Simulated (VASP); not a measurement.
OSZICAR of a VASP run on As (cell sheared slightly from the space group 166 structure):

OSZICAR:
```
       N       E                     dE             d eps       ncg     rms          rms(c)
DAV:   1     0.294283022676E+02    0.29428E+02   -0.41284E+03  9080   0.862E+02
DAV:   2    -0.813785613494E+01   -0.37566E+02   -0.36635E+02 13819   0.119E+02
DAV:   3    -0.935165843111E+01   -0.12138E+01   -0.12100E+01 10853   0.259E+01
DAV:   4    -0.935785172885E+01   -0.61933E-02   -0.61921E-02 11043   0.195E+00
DAV:   5    -0.935786779977E+01   -0.16071E-04   -0.16071E-04 10311   0.952E-02    0.311E+00
DAV:   6    -0.934999262134E+01    0.78752E-02   -0.50232E-03 10091   0.575E-01    0.187E+00
DAV:   7    -0.934612314032E+01    0.38695E-02   -0.11093E-02  9503   0.880E-01    0.908E-02
DAV:   8    -0.934625310413E+01   -0.12996E-03   -0.42815E-04  9366   0.154E-01    0.341E-02
DAV:   9    -0.934630330600E+01   -0.50202E-04   -0.76631E-05 10206   0.697E-02    0.103E-02
DAV:  10    -0.934630286357E+01    0.44243E-06   -0.64824E-06 10618   0.170E-02    0.369E-03
DAV:  11    -0.934630281764E+01    0.45928E-07   -0.10165E-06  9395   0.785E-03    0.145E-03
DAV:  12    -0.934630296817E+01   -0.15053E-06   -0.55044E-08  5487   0.169E-03    0.286E-04
DAV:  13    -0.934630299907E+01   -0.30897E-07   -0.17492E-08  4666   0.105E-03
   1 F= -.93463030E+01 E0= -.93462188E+01  d E =-.252464E-03
```

Problem. Which electronic solver shows in the log?

Solution. It is blocked Davidson (ALGO = Normal, or the opening steps of other solvers). The INCAR had ALGO = Normal.

Problem. Can the final energy be trusted as converged?

Solution. The calculation finished and met its thresholds. It stopped with EDIFF = 1E-7, NELM = 100 (PBE GGA, plane waves, VASP's PBE PAW potentials (set 64)).

The compound is As in the a7 structure. This cell was sheared on purpose.
